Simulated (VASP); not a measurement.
Output of a VASP run:

OUTCAR:
```
 ion  position               nearest neighbor table
   1  0.000  0.000  0.000-   2 2.15   2 2.15   2 2.15   2 2.15   2 2.15   2 2.15
   2  0.500  0.500  0.500-   1 2.15   1 2.15   1 2.15   1 2.15   1 2.15   1 2.15
  LATTYP: Found a face centered cubic cell.
 ALAT       =     4.3013990238
 Subroutine PRICEL returns:
 Original cell was already a primitive cell.
 Subroutine GETGRP returns: Found 48 space group operations
The static configuration has the point symmetry O_h .
The dynamic configuration has the point symmetry O_h .
 Subroutine INISYM returns: Found 48 space group operations
 Subroutine IBZKPT returns following result:
 Found    120 irreducible k-points:

 Following reciprocal coordinates:
            Coordinates               Weight
  0.000000  0.000000  0.000000      1.000000
  0.066667  0.000000  0.000000      8.000000
  0.133333  0.000000  0.000000      8.000000
  0.200000  0.000000  0.000000      8.000000
  0.266667  0.000000  0.000000      8.000000
  0.333333  0.000000  0.000000      8.000000
  0.400000  0.000000  0.000000      8.000000
  0.466667  0.000000  0.000000      8.000000
  0.066667  0.066667  0.000000      6.000000
  0.133333  0.066667  0.000000     24.000000
  0.200000  0.066667  0.000000     24.000000
  0.266667  0.066667  0.000000     24.000000
  0.333333  0.066667  0.000000     24.000000
  0.400000  0.066667  0.000000     24.000000
  0.466667  0.066667  0.000000     24.000000
 -0.466667  0.066667  0.000000     24.000000
 -0.400000  0.066667  0.000000     24.000000
 -0.333333  0.066667  0.000000     24.000000
 -0.266667  0.066667  0.000000     24.000000
 -0.200000  0.066667  0.000000     24.000000
 -0.133333  0.066667  0.000000     24.000000
 -0.066667  0.066667  0.000000     12.000000
  0.133333  0.133333  0.000000      6.000000
  0.200000  0.133333  0.000000     24.000000
  0.266667  0.133333  0.000000     24.000000
  0.333333  0.133333  0.000000     24.000000
  0.400000  0.133333  0.000000     24.000000
  0.466667  0.133333  0.000000     24.000000
 -0.466667  0.133333  0.000000     24.000000
 -0.400000  0.133333  0.000000     24.000000
 -0.333333  0.133333  0.000000     24.000000
 -0.266667  0.133333  0.000000     24.000000
 -0.200000  0.133333  0.000000     24.000000
 -0.133333  0.133333  0.000000     12.000000
  0.200000  0.200000  0.000000      6.000000
  0.266667  0.200000  0.000000     24.000000
  0.333333  0.200000  0.000000     24.000000
  0.400000  0.200000  0.000000     24.000000
  0.466667  0.200000  0.000000     24.000000
 -0.466667  0.200000  0.000000     24.000000
   k-points           NKPTS =    120   k-points in BZ     NKDIM =    120   number of bands    NBANDS=     13
   number of dos      NEDOS =    301   number of ions     NIONS =      2
   total plane-waves  NPLWV =  21952
   dimension x,y,z NGX =    28 NGY =   28 NGZ =   28
   dimension x,y,z NGXF=    56 NGYF=   56 NGZF=   56
   ions per type =               1   1
   PREC   = accura    normal or accurate (medium, high low for compatibility)
   ISTART =      0    job   : 0-new  1-cont  2-samecut
   ICHARG =      2    charge: 1-file 2-atom 10-const
   ISPIN  =      1    spin polarized calculation?
   LNONCOLLINEAR =      F non collinear calculations
   LSORBIT =      F    spin-orbit coupling
   INIWAV =      1    electr: 0-lowe 1-rand  2-diag
   ENCUT  =  620.0 eV  45.57 Ry    6.75 a.u.   6.18  6.18  6.18*2*pi/ulx,y,z
   NELM   =    100;   NELMIN=  2; NELMDL= -5     # of ELM steps
   EDIFF  = 0.1E-05   stopping-criterion for ELM
   LREAL  =      F    real-space projection
   NLSPLINE    = F    spline interpolate recip. space projectors
   LMAXMIX     =    4 max onsite mixed and CHGCAR
   VOSKOWN=      0    Vosko Wilk Nusair interpolation
   EDIFFG = -.2E-01   stopping-criterion for IOM
   NSW    =     40    number of steps for IOM
   NBLOCK =      1;   KBLOCK =     40    inner block; outer block
   IBRION =      2    ionic relax: 0-MD 1-quasi-New 2-CG
...
```

**OSZICAR**
```
       N       E                     dE             d eps       ncg     rms          rms(c)
DAV:   1     0.197954725536E+03    0.19795E+03   -0.11637E+04  3128   0.169E+03
DAV:   2    -0.120641032307E+02   -0.21002E+03   -0.20279E+03  3458   0.554E+02
DAV:   3    -0.243803630164E+02   -0.12316E+02   -0.11789E+02  4449   0.115E+02
DAV:   4    -0.250607493094E+02   -0.68039E+00   -0.67513E+00  4513   0.273E+01
DAV:   5    -0.250895618432E+02   -0.28813E-01   -0.28803E-01  4783   0.431E+00    0.137E+01
DAV:   6    -0.219639342912E+02    0.31256E+01   -0.13871E+01  5142   0.392E+01    0.478E+00
DAV:   7    -0.218622634834E+02    0.10167E+00   -0.61676E-01  4205   0.941E+00    0.307E+00
DAV:   8    -0.218482794083E+02    0.13984E-01   -0.17042E-01  4352   0.431E+00    0.760E-01
DAV:   9    -0.218450634885E+02    0.32159E-02   -0.37340E-02  4368   0.197E+00    0.474E-01
DAV:  10    -0.218448408280E+02    0.22266E-03   -0.29660E-03  4289   0.744E-01    0.109E-01
DAV:  11    -0.218447832120E+02    0.57616E-04   -0.48012E-04  4096   0.227E-01    0.323E-02
DAV:  12    -0.218447830973E+02    0.11472E-06   -0.21475E-05  4601   0.636E-02    0.664E-03
DAV:  13    -0.218447831239E+02   -0.26611E-07   -0.10545E-06  2515   0.129E-02
   1 F= -.19361143E+02 E0= -.19361138E+02  d E =-.193611E+02
       N       E                     dE             d eps       ncg     rms          rms(c)
DAV:   1    -0.218368154636E+02    0.79676E-02   -0.65409E-02  3215   0.390E+00    0.373E-01
DAV:   2    -0.218353045512E+02    0.15109E-02   -0.46525E-03  3995   0.105E+00    0.136E-01
DAV:   3    -0.218349567970E+02    0.34775E-03   -0.19052E-03  5571   0.479E-01    0.610E-02
DAV:   4    -0.218349907180E+02   -0.33921E-04   -0.56047E-05  4193   0.842E-02    0.321E-02
DAV:   5    -0.218350284270E+02   -0.37709E-04   -0.10371E-04  5456   0.649E-02    0.111E-02
DAV:   6    -0.218350285494E+02   -0.12237E-06   -0.12201E-06  2764   0.105E-02
   2 F= -.19360946E+02 E0= -.19360943E+02  d E =0.197679E-03
       N       E                     dE             d eps       ncg     rms          rms(c)
DAV:   1    -0.218436551558E+02   -0.86267E-02   -0.38168E-02  3225   0.298E+00    0.285E-01
DAV:   2    -0.218427517930E+02    0.90336E-03   -0.27245E-03  4003   0.803E-01    0.108E-01
DAV:   3    -0.218425315691E+02    0.22022E-03   -0.11245E-03  5547   0.365E-01    0.454E-02
DAV:   4    -0.218425464123E+02   -0.14843E-04   -0.34616E-05  4207   0.654E-02    0.240E-02
DAV:   5    -0.218425596534E+02   -0.13241E-04   -0.55045E-05  5403   0.439E-02    0.807E-03
DAV:   6    -0.218425599313E+02   -0.27793E-06   -0.66179E-07  2165   0.868E-03
   3 F= -.19361168E+02 E0= -.19361163E+02  d E =-.242796E-04
```

**OUTCAR**
```
------------------------ aborting loop because EDIFF is reached ----------------------------------------
  FORCE on cell =-STRESS in cart. coord.  units (eV):
  Direction    XX          YY          ZZ          XY          YZ          ZX
  --------------------------------------------------------------------------------------
  Total        2.4911864      2.4911864      2.4911864      0.0000000     -0.0000000     -0.0000000
  in kB      200.7893953    200.7893953    200.7893953      0.0000000     -0.0000000     -0.0000000
  external PRESSURE =       0.7893953 kB  Pullay stress =     200.0000000 kB
  volume of cell :       19.88
      direct lattice vectors                 reciprocal lattice vectors
     0.000000000  2.150050586  2.150050586    -0.232552668  0.232552668  0.232552668
     2.150050586  0.000000000  2.150050586     0.232552668 -0.232552668  0.232552668
     2.150050586  2.150050586  0.000000000     0.232552668  0.232552668 -0.232552668
  FREE ENERGIE OF THE ION-ELECTRON SYSTEM (eV)
  ---------------------------------------------------
  free  energy   TOTEN  =       -21.8425599313 eV

  energy  without entropy=      -21.8425459109  energy(sigma->0) =      -21.84255526
  enthalpy is  TOTEN    =       -19.3611675588 eV   P V=        2.4813923725

 reached required accuracy - stopping structural energy minimisation
```
(Selected blocks of OUTCAR.)

File POSCAR:
```
NbN
1
   -0.0000000000     2.1506995119     2.1506995119
    2.1506995119     0.0000000000     2.1506995119
    2.1506995119     2.1506995119     0.0000000000
Nb N
1 1
Direct
  0.0000000000   0.0000000000   0.0000000000
  0.5000000000   0.5000000000   0.5000000000
```

**Question.** Write an INCAR and KPOINTS that could have produced this output.

**Answer.** One answer among several that fit: the input of the run itself, PBEsol GGA, plane waves, VASP's PBE PAW potentials (set 64).

### KPOINTS
```
Regular mesh
0
Gamma
15 15 15
0 0 0
```

### INCAR
```
# general
SYSTEM  = NbN
PREC    = Accurate
ENCUT   = 620
LREAL   = .False.
LASPH   = .True.

# electronic loop
EDIFF   = 1E-6
NELM    = 100
ALGO    = Normal
LMAXMIX = 4

# smearing
ISMEAR  = 1
SIGMA   = 0.1

# functional
GGA     = PS

# ions
IBRION  = 2
NSW     = 40
ISIF    = 3
EDIFFG  = -0.02
PSTRESS = 200

# output
LWAVE   = .False.
LCHARG  = .False.
```

POTCAR, in this order: Nb_sv N (PBE.64 set). Program: vasp_std.

The compound is NbN in the rock salt structure, the cubic δ form, which competes with hexagonal ones. This run relaxes it under an external pressure of 20 GPa. Symmetry was kept, so distortions that lower it aren't found. VASP warned that the highest band is occupied, so more bands are needed.
